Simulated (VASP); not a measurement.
Level of theory: PBEsol GGA, VASP's PBE PAW potentials (set 64) (plane waves; VASP).

VASP input:

INCAR:
```
! general
SYSTEM  = BaTiO3
PREC    = Accurate
ENCUT   = 400   ! plane-wave cut-off (eV)
LREAL   = .FALSE.   ! projection in real space or not
LASPH   = .TRUE.

! electronic loop
EDIFF   = 1E-6
NELM    = 100
ALGO    = Normal   ! blocked Davidson
LMAXMIX = 4   ! l cut-off of mixed one-centre charges

! smearing
ISMEAR  = -1
SIGMA   = 0.1   ! width (eV)

! functional
GGA     = PS   ! PBEsol

! ions
ISIF    = 2   ! forces and stress, cell fixed

! output
LWAVE   = .FALSE.
LCHARG  = .FALSE.
```

### KPOINTS
```
Automatic mesh
0
Gamma
3 3 1
0 0 0
```

**POSCAR**
```
BaTiO3
1.0
  4.1026600000   0.0000000000   0.0000000000
  0.0000000000   5.6432500000   0.0000000000
  0.0000000000   0.0000000000  18.2324000000
Ba Ti O
2 2 6
direct
  0.4003220000   0.1161390000   0.4588910000
  0.4173760000   0.6255580000   0.6148260000
  0.8861620000   0.6152480000   0.4599120000
  0.8959860000   0.1328280000   0.6156620000
  0.9487810000   0.3625780000   0.3886940000
  0.9456920000   0.8789140000   0.3841860000
  0.4476420000   0.6186440000   0.4608640000
  0.9215850000   0.8751180000   0.5439420000
  0.9569910000   0.4060780000   0.5376940000
  0.4594820000   0.1188930000   0.6127080000
```

POTCAR, in this order: Ba_sv Ti_sv O (PBE.64 set). Program: vasp_std.

What VASP printed:

OUTCAR:
```
 ion  position               nearest neighbor table
   1  0.400  0.116  0.459-   5 2.65   6 2.67   7 2.81  10 2.81   9 2.84   7 2.84   8 2.85   5 2.94
                             6 2.94   8 2.97   9 3.16   3 3.45   3 3.46   4 3.51   3 3.52   3 3.53
   2  0.417  0.626  0.615-   9 2.66  10 2.79   8 2.79   7 2.81   8 2.82  10 2.86   9 2.90   4 3.40
                             3 3.42   4 3.47   4 3.51   3 3.57   4 3.57   1 3.97   1 4.04
   3  0.886  0.615  0.460-   7 1.80   9 1.87   5 1.95   6 2.04   8 2.13   7 2.30   2 3.42   1 3.45
                             1 3.46   1 3.52   1 3.53   2 3.57
   4  0.896  0.133  0.616-  10 1.79   8 1.96   9 2.11  10 2.31   2 3.40   2 3.47   2 3.51   1 3.51
                             1 3.53   2 3.57
   5  0.949  0.363  0.389-   3 1.95   1 2.65   1 2.94
   6  0.946  0.879  0.384-   3 2.04   1 2.67   1 2.94
   7  0.448  0.619  0.461-   3 1.80   3 2.30   2 2.81   1 2.81   1 2.84
   8  0.922  0.875  0.544-   4 1.96   3 2.13   2 2.79   2 2.82   1 2.85   1 2.97
   9  0.957  0.406  0.538-   3 1.87   4 2.11   2 2.66   1 2.84   2 2.90   1 3.16
  10  0.459  0.119  0.613-   4 1.79   4 2.31   2 2.79   1 2.81   2 2.86
  LATTYP: Found a simple orthorhombic cell.
 ALAT       =     4.1026600000
 B/A-ratio  =     1.3755100350
 C/A-ratio  =     4.4440436205
 Subroutine PRICEL returns:
 Original cell was already a primitive cell.
 Subroutine GETGRP returns: Found  1 space group operations
The static configuration has the point symmetry C_1 .
The dynamic configuration has the point symmetry C_1 .
 Subroutine INISYM returns: Found  1 space group operations
 Subroutine IBZKPT returns following result:
 Found      5 irreducible k-points:

 Following reciprocal coordinates:
            Coordinates               Weight
  0.000000  0.000000  0.000000      1.000000
  0.333333  0.000000  0.000000      2.000000
  0.000000  0.333333  0.000000      2.000000
  0.333333  0.333333  0.000000      2.000000
  0.333333 -0.333333  0.000000      2.000000
   k-points           NKPTS =      5   k-points in BZ     NKDIM =      5   number of bands    NBANDS=     48
   number of dos      NEDOS =    301   number of ions     NIONS =     10
   total plane-waves  NPLWV = 134400
   dimension x,y,z NGX =    28 NGY =   40 NGZ =  120
   dimension x,y,z NGXF=    56 NGYF=   80 NGZF=  240
   ions per type =               2   2   6
   PREC   = accura    normal or accurate (medium, high low for compatibility)
   ISTART =      0    job   : 0-new  1-cont  2-samecut
   ICHARG =      2    charge: 1-file 2-atom 10-const
   ISPIN  =      1    spin polarized calculation?
   LNONCOLLINEAR =      F non collinear calculations
   LSORBIT =      F    spin-orbit coupling
   INIWAV =      1    electr: 0-lowe 1-rand  2-diag
   ENCUT  =  400.0 eV  29.40 Ry    5.42 a.u.   6.69  9.20 29.73*2*pi/ulx,y,z
   NELM   =    100;   NELMIN=  2; NELMDL= -5     # of ELM steps
   EDIFF  = 0.1E-05   stopping-criterion for ELM
   LREAL  =      F    real-space projection
   NLSPLINE    = F    spline interpolate recip. space projectors
   LMAXMIX     =    4 max onsite mixed and CHGCAR
   VOSKOWN=      0    Vosko Wilk Nusair interpolation
   EDIFFG = 0.1E-04   stopping-criterion for IOM
   NSW    =      0    number of steps for IOM
   NBLOCK =      1;   KBLOCK =      1    inner block; outer block
   IBRION =     -1    ionic relax: 0-MD 1-quasi-New 2-CG
   NFREE  =      0    steps in history (QN), initial steepest desc. (CG)
   ISIF   =      2    stress and relaxation
   ISYM   =      2    0-nonsym 1-usesym 2-fastsym
   TEIN   =    0.0    initial temperature
   TEBEG  =    0.0;   TEEND  =   0.0 temperature during run
   SMASS  =  -3.00    Nose mass-parameter (am)
   PSTRESS=    0.0 pullay stress
   NELECT =      80.0000    total number of electrons
   EFERMI =   0.00;   METHOD = LEGACY
   ISMEAR =    -1;   SIGMA  =   0.10  broadening in eV -4-tet -1-fermi 0-gaus
   IALGO  =     38    algorithm
   LDIAG  =      T    sub-space diagonalisation (order eigenvalues)
   IMIX   =      4    mixing-type and parameters
     AMIX     =   0.40;   BMIX     =  1.00
     AMIX_MAG =   1.60;   BMIX_MAG =  1.00
     AMIN     =   0.10
...
```

### OSZICAR
```
       N       E                     dE             d eps       ncg     rms          rms(c)
DAV:   1     0.853066841952E+03    0.85307E+03   -0.33887E+04   544   0.121E+03
DAV:   2     0.353843181498E+02   -0.81768E+03   -0.79198E+03   640   0.370E+02
DAV:   3    -0.929988148486E+02   -0.12838E+03   -0.12762E+03   736   0.154E+02
DAV:   4    -0.100796036090E+03   -0.77972E+01   -0.77802E+01   736   0.355E+01
DAV:   5    -0.101375984252E+03   -0.57995E+00   -0.57989E+00   752   0.763E+00    0.334E+01
DAV:   6    -0.967578647382E+02    0.46181E+01   -0.19181E+02   736   0.830E+01    0.545E+01
DAV:   7    -0.823198082035E+02    0.14438E+02   -0.29803E+02   736   0.839E+01    0.159E+01
DAV:   8    -0.828924508790E+02   -0.57264E+00   -0.66510E+01   696   0.286E+01    0.148E+01
DAV:   9    -0.764460509795E+02    0.64464E+01   -0.14069E+01   728   0.206E+01    0.737E+00
DAV:  10    -0.748721045588E+02    0.15739E+01   -0.33718E+00   800   0.127E+01    0.850E+00
DAV:  11    -0.746214687066E+02    0.25064E+00   -0.12996E+00   600   0.413E+00    0.564E+00
DAV:  12    -0.746976977857E+02   -0.76229E-01   -0.51366E-01   760   0.239E+00    0.810E+00
DAV:  13    -0.745038016668E+02    0.19390E+00   -0.31502E-01   680   0.173E+00    0.509E+00
DAV:  14    -0.746059177283E+02   -0.10212E+00   -0.12244E+00   704   0.509E+00    0.494E+00
DAV:  15    -0.743503426543E+02    0.25558E+00   -0.27692E-01   720   0.319E+00    0.171E+00
DAV:  16    -0.743390761289E+02    0.11267E-01   -0.37421E-02   680   0.797E-01    0.709E-01
DAV:  17    -0.743438815965E+02   -0.48055E-02   -0.20937E-02   760   0.692E-01    0.769E-01
DAV:  18    -0.743406794665E+02    0.32021E-02   -0.17294E-02   720   0.546E-01    0.141E-01
DAV:  19    -0.743428828221E+02   -0.22034E-02   -0.23972E-03   696   0.211E-01    0.262E-01
DAV:  20    -0.743432489181E+02   -0.36610E-03   -0.10197E-03   640   0.126E-01    0.101E-01
DAV:  21    -0.743437017423E+02   -0.45282E-03   -0.88102E-04   672   0.107E-01    0.707E-02
DAV:  22    -0.743438578247E+02   -0.15608E-03   -0.20166E-04   712   0.724E-02    0.419E-02
DAV:  23    -0.743439628487E+02   -0.10502E-03   -0.21014E-04   640   0.530E-02    0.592E-02
DAV:  24    -0.743441100429E+02   -0.14719E-03   -0.84228E-05   680   0.428E-02    0.161E-02
DAV:  25    -0.743443378320E+02   -0.22779E-03   -0.42219E-05   680   0.249E-02    0.160E-02
DAV:  26    -0.743445473600E+02   -0.20953E-03   -0.41611E-05   648   0.258E-02    0.266E-02
DAV:  27    -0.743446258900E+02   -0.78530E-04   -0.32143E-05   640   0.256E-02    0.260E-02
DAV:  28    -0.743446593171E+02   -0.33427E-04   -0.78704E-06   488   0.118E-02    0.954E-03
DAV:  29    -0.743446723379E+02   -0.13021E-04   -0.21038E-06   384   0.652E-03    0.561E-03
DAV:  30    -0.743446835349E+02   -0.11197E-04   -0.11098E-06   376   0.443E-03    0.876E-03
DAV:  31    -0.743446869645E+02   -0.34296E-05   -0.70054E-07   360   0.445E-03    0.849E-04
DAV:  32    -0.743446901108E+02   -0.31463E-05   -0.26989E-07   376   0.241E-03    0.729E-04
DAV:  33    -0.743446917515E+02   -0.16407E-05   -0.82915E-08   360   0.142E-03    0.108E-03
DAV:  34    -0.743446940316E+02   -0.22801E-05   -0.17971E-07   368   0.103E-03    0.147E-03
DAV:  35    -0.743446943056E+02   -0.27400E-06   -0.31635E-08   360   0.743E-04
   1 F= -.74344694E+02 E0= -.74206197E+02  d E =-.276996E+00
```

File OUTCAR:
```
------------------------ aborting loop because EDIFF is reached ----------------------------------------
  FORCE on cell =-STRESS in cart. coord.  units (eV):
  Direction    XX          YY          ZZ          XY          YZ          ZX
  --------------------------------------------------------------------------------------
  Total       -4.5143660     -7.9313053    -13.2743090     -0.5398895     -1.5824394      1.1982900
  in kB      -17.1343919    -30.1034722    -50.3829794     -2.0491646     -6.0061893      4.5481405
  external PRESSURE =     -32.5402812 kB  Pullay stress =       0.0000000 kB
  volume of cell :      422.12
      direct lattice vectors                 reciprocal lattice vectors
     4.102660000  0.000000000  0.000000000     0.243744302  0.000000000  0.000000000
     0.000000000  5.643250000  0.000000000     0.000000000  0.177202853  0.000000000
     0.000000000  0.000000000 18.232400000     0.000000000  0.000000000  0.054847414
 POSITION                                       TOTAL-FORCE (eV/Angst)
 -----------------------------------------------------------------------------------
      1.64239      0.65540      8.36668         0.247408      0.080433     -2.635731
      1.71235      3.53018     11.20975         0.051628      0.242757     -1.469231
      3.63562      3.47200      8.38530         0.732283      0.555814     -6.304905
      3.67593      0.74958     11.22500         0.597721     -0.764365     -5.114040
      3.89253      2.04612      7.08682        -0.430856      1.446748      2.129414
      3.87985      4.95993      7.00463        -0.211208     -1.177258      2.371502
      1.83652      3.49116      8.40266        -0.520479      0.275054      1.747263
      3.78095      4.93851      9.91737         0.372940      1.500979      2.887047
      3.92621      2.29160      9.80345        -0.197261     -2.826388      4.722528
      1.88510      0.67094     11.17114        -0.642175      0.666226      1.666154
 -----------------------------------------------------------------------------------
    total drift:                               -0.002092     -0.000254     -0.000683
  FREE ENERGIE OF THE ION-ELECTRON SYSTEM (eV)
  ---------------------------------------------------
  free  energy   TOTEN  =       -74.3446943056 eV

  energy  without entropy=      -74.0676987511  energy(sigma->0) =      -74.20619653
```
(Selected blocks of OUTCAR.)

At this cut-off the stress carries a Pulay error, which pulls relaxed volumes low. The cell holds a wide vacuum, so values per volume refer to the whole cell.

The cell is a hypothetical thin slab of BaTiO3 with vacuum, not the bulk ferroelectric. Its atoms are displaced at random and not relaxed, hence the large forces. Its two faces differ (O on one side, Ba, Ti and O on the other), and the run has neither a dipole correction nor spin polarisation.
